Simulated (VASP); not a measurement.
Set up this calculation in VASP 6.6.1, as the native input.

```
Task                   : single point
Functional             : PBE
Potentials or basis    : VASP PAW PBE potentials, release 64 (Au, In_d)
Cutoff                 : 520 eV
k mesh                 : 3 × 3 × 1
Occupations            : fermi-dirac, width 0.05 eV
Spin                   : no spin polarisation
Dipole correction      : no
Further INCAR settings : LREAL = Auto; ALGO = Fast; EDIFF = 1e-06; NBANDS = 106
```

The structure of InAu3 lies in POSCAR:

```
InAu3
1.0
    5.0448030000      0.0000000000      0.0000000000
    0.0040680000      5.7183850000      0.0000000000
    0.0000000000      0.0000000000     16.2227900000
Au In
12 4
Direct
    0.7092672219      0.0126822521      0.0664861593
    0.6747647269      0.0159492584      0.3561645068
    0.3401029412      0.5026209323      0.2105741984
    0.2979291492      0.4611933264      0.5011976978
    0.8233801131      0.2491483172      0.2069399900
    0.8479855066      0.2485673840      0.5001056538
    0.8204080340      0.7551840249      0.2198786399
    0.8088699806      0.7156576551      0.4999342283
    0.1667911763      0.7439462366      0.0686052153
    0.1684425399      0.7356365477      0.3552543058
    0.1521736913      0.2536149630      0.0712405203
    0.1457624443      0.2446370785      0.3553185365
    0.3227191845      0.9799139093      0.2199991493
    0.3256392751      0.9815654245      0.5051524430
    0.6985518757      0.5104233101      0.0701522365
    0.6614783953      0.4967568640      0.3576117918
```

The cell was built by a generator and needn't be a form met in nature.

One way to write it, as run:

INCAR

```
PREC = Accurate ; ENCUT = 520
EDIFF = 1E-6 ; ISMEAR = -1
SIGMA = 0.05 ; LREAL = Auto
LASPH = T ; NELM = 80
ALGO = Fast ; ISIF = 2
LWAVE = F ; LCHARG = F
GGA = PE ; NBANDS = 106
```

KPOINTS

```
Automatic mesh
0
Gamma
  3 3 1
```

Potentials or basis: VASP PAW PBE potentials, release 64 (Au, In_d).

Run with:

```bash
$ cat potpaw_PBE.64/Au/POTCAR potpaw_PBE.64/In_d/POTCAR > POTCAR
$ mpirun -np 1 vasp_std > vasp.out
```

Results of the run:

- Largest force: 2.423 eV/Å
- Band gap on the k mesh: none (metal or under the smearing width)

Caveat: the k mesh is coarse (spacing up to 0.42 Å⁻¹), so the values aren't converged.

Run time: 6.2 min on 1 thread of Intel(R) Xeon(R) Platinum 8559C (Emerald Rapids) (shared host), peak memory 0.59 GiB.
